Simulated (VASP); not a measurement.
An input for the unnamed code (written as the equivalent of a VASP run, and not itself run):

Unnamed-code input:
```yaml
crystal:
  lattice:
    - [1.5455750, -2.6770142, 0.0038639]
    - [1.5455750, 2.6770142, 0.0038639]
    - [0.0126896, 0.0000000, 5.0758585]
  atoms:
    - { symbol: Si, position: [0.6666670, 0.3333330, 0.4995770] }
    - { symbol: Si, position: [0.3333330, 0.6666670, 0.9995770] }
    - { symbol: C, position: [0.6666670, 0.3333330, 0.8754230] }
    - { symbol: C, position: [0.3333330, 0.6666670, 0.3754230] }
kpoints:
  mp_grid: { grid: [8, 8, 4] }
hamiltonian:
  xc: pbe
  pseudopotentials: { kind: paw }
scf:
  occupations: { method: gaussian, width: 0.05 }
  max_iter: 100
output: { forces: true, stress: true, eigenvalues: true }
```

Task: Write the VASP files for the same calculation (PBE).

Result: One answer among several that fit: 
### POSCAR
```
SiC
1
    1.5455750148    -2.6770142062     0.0038639375
    1.5455750148     2.6770142062     0.0038639375
    0.0126896463     0.0000000000     5.0758585172
Si C
2 2
Direct
  0.6666670000   0.3333330000   0.4995769961
  0.3333330000   0.6666670000   0.9995769961
  0.6666670000   0.3333330000   0.8754230039
  0.3333330000   0.6666670000   0.3754230039
```

### KPOINTS
```
Regular mesh
0
G
8 8 4
0 0 0
```

### INCAR
```
! general
SYSTEM  =  SiC
PREC    =  Accurate
ENCUT   =  600
LREAL   =  F
LASPH   =  T

! electronic loop
EDIFF   =  1E-7
NELM    =  100
ALGO    =  Normal

! smearing
ISMEAR  =  0
SIGMA   =  0.05

! functional
GGA     =  PE

! ions
ISIF    =  2

! output
LWAVE   =  F
LCHARG  =  F
```

POTCAR, in this order: Si C (PBE.64 set). Program: vasp_std.

The two are equivalent in intent, not identical: each code has its own PAW files, so the cut-off isn't converted (ENCUT is set for VASP's; basis.ecutwfc is left out, and the unnamed code then takes the one that its files recommend); the unnamed code stops its SCF on the density residual and VASP on the energy change (EDIFF).

The compound is SiC in the wurtzite structure, the rare 2H polytype. This cell was strained or had an atom moved on purpose.
